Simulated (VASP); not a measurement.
Consider the following.

```xyz
2
Lattice="0.0000 2.6629 2.6629 2.6629 0.0000 2.6629 2.6629 2.6629 0.0000" Properties=species:S:1:pos:R:3 pbc="T T T"
Ge     0.0000     0.0000     0.0000
Ge     1.3314     1.3314     1.3314
```

Computed with PBEsol GGA, VASP's PBE PAW potentials (set 64) (plane waves; VASP). Settings: 500 eV cut-off, 9×9×9 Γ-centred mesh, Gaussian smearing of 0.050 eV, potentials Ge_d.

Energy and stress use the plane-wave basis of the starting cell.

**Question.** The ions, cell shape and volume at an external pressure of 30.0 GPa are relaxed. Predict the relaxed structure.

**Answer.** 
```xyz
2
Lattice="0.0000 2.6139 2.6139 2.6139 0.0000 2.6139 2.6139 2.6139 0.0000" Properties=species:S:1:pos:R:3 pbc="T T T"
Ge     0.0000     0.0000     0.0000
Ge     1.3070     1.3070     1.3070
```
Space group Fd-3m (227), at a tolerance of 0.03 Å.

**Question.** How do energy and volume change from the first to the last step?

**Answer.** The energy (σ→0) changes by +156.9 meV/atom and the volume by -5.4 %, in 3 ionic steps.

The compound is Ge in the diamond structure. This run relaxes it under an external pressure of 30 GPa, where this structure is no longer the stable one: compressed germanium turns into denser metallic phases, first that of β-Sn. Symmetry was kept, so distortions that lower it aren't found.
